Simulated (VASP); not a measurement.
OSZICAR of a VASP run on Ge216H:

### OSZICAR
```
       N       E                     dE             d eps       ncg     rms          rms(c)
DAV:   1    -0.967415547276E+03   -0.96742E+03   -0.35333E-05  2856   0.706E-03    0.480E-03
RMM:   2    -0.967415543980E+03    0.32969E-05   -0.12263E-05  2246   0.304E-03    0.191E-03
RMM:   3    -0.967415543716E+03    0.26363E-06   -0.80586E-06  2164   0.173E-03    0.106E-03
RMM:   4    -0.967415543790E+03   -0.74589E-07   -0.98395E-07  1571   0.829E-04
   1 F= -.96741554E+03 E0= -.96737698E+03  d E =-.771248E-01  mag=     1.0000
```

Task: Which electronic solver shows in the log?

Result: It is blocked Davidson (ALGO = Normal, or the opening steps of other solvers) and then RMM-DIIS (ALGO = Fast or VeryFast). The INCAR had ALGO = Fast.

Task: How was spin treated?

Result: Collinear spin (ISPIN = 2): the summary line carries one mag value, 1.00 μB in the cell.

Task: Can the final energy be trusted as converged?

Result: The calculation finished and met its thresholds. It stopped with EDIFF = 1E-6, NELM = 100 (PBE GGA, plane waves, VASP's PBE PAW potentials (set 64)).  The supercell is sampled at Γ alone, which is coarse: total energies, pressure and levels can be off, energies of defects by several tenths of an eV.

The cell is a supercell with a defect, built from Ge (diamond): H_i. The total moment is imposed (NUPDOWN), so this need not be the lowest spin state.
